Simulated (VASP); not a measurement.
## From an unnamed-code input to VASP: Cu2Te (antifluorite)

Unnamed-code input

```yaml
crystal:
  lattice:
    - [0.0, 3.0595730701, 3.0595730701]
    - [3.0595730701, 0.0, 3.0595730701]
    - [3.0595730701, 3.0595730701, 0.0]
  atoms:
    - { symbol: Te, position: [0.0, 0.0, 0.0] }
    - { symbol: Cu, position: [0.25, 0.25, 0.25] }
    - { symbol: Cu, position: [0.75, 0.75, 0.75] }
kpoints:
  mp_grid: { grid: [8, 8, 8] }
  band_path:
    path:
      - [[0.0, 0.0, 0.0], [0.5, 0.0, 0.5], [0.5, 0.25, 0.75], [0.375, 0.375, 0.75], [0.0, 0.0, 0.0], [0.5, 0.5, 0.5], [0.625, 0.25, 0.625], [0.5, 0.25, 0.75], [0.5, 0.5, 0.5], [0.375, 0.375, 0.75]]
      - [[0.625, 0.25, 0.625], [0.5, 0.0, 0.5]]
    npoints: 10
hamiltonian:
  xc: pbe
scf:
  occupations: { method: fermi_dirac, width: 0.02 }
  n_extra_bands: 4
output:
  forces: true
  stress: true
  eigenvalues: true
```

Question: Translate this input to VASP.

Answer: 

INCAR

```
LWAVE = .FALSE.
LREAL = .FALSE.
NSW = 0
NBANDS = 21
LCHARG = .FALSE.
NELM = 120
GGA = PE
ISIF = 2
ENCUT = 520
LASPH = .TRUE.
EDIFF = 1E-7
IBRION = -1
PREC = Accurate
SIGMA = 0.02
ISMEAR = -1
```

KPOINTS

```
KPOINTS created by Atomic Simulation Environment
0
Gamma
8 8 8
0 0 0
```

KPOINTS_OPT

```
special points
6
Reciprocal
0.0000000000 0.0000000000 0.0000000000 1
0.5000000000 0.0000000000 0.5000000000 1
0.5000000000 0.2500000000 0.7500000000 1
0.3750000000 0.3750000000 0.7500000000 1
0.5000000000 0.5000000000 0.5000000000 1
0.6250000000 0.2500000000 0.6250000000 1
```

POSCAR

```
Te Cu
 1.0000000000000000
    -0.0000000000000000    3.0595730700638626    3.0595730700638626
     3.0595730700638626    0.0000000000000000    3.0595730700638626
     3.0595730700638626    3.0595730700638626   -0.0000000000000000
 Te  Cu
   1   2
Cartesian
  0.0000000000000000 -0.0000000000000000  0.0000000000000000
  1.5297865350319313  1.5297865350319313  1.5297865350319313
  4.5893596050957948  4.5893596050957948  4.5893596050957948
```

VASP ran with the recommended PBE PAW datasets (28 valence electrons in the cell). Other inputs would serve too.

```csv
,unnamed code,VASP
gap between bands v and c,-0.06 eV (bands overlap: a metal),-0.04 eV (bands overlap: a metal)
least direct gap,0.00 eV,0.00 eV
pressure,2.0 GPa,2.1 GPa
```

Each program uses its own PAW datasets. VASP's cell holds 28 valence electrons and the unnamed code's 54. The unnamed code's stress includes a Pulay correction; VASP's doesn't. The unnamed code solved a whole band path, VASP its corner points and band edges.

The PBE single point behind this (3 atoms in its input) took 44 s of wall time on one MPI rank of Intel Xeon Platinum 8488C. The command was `mpirun -np 1 vasp_std`. The host was shared, so the time is rough.
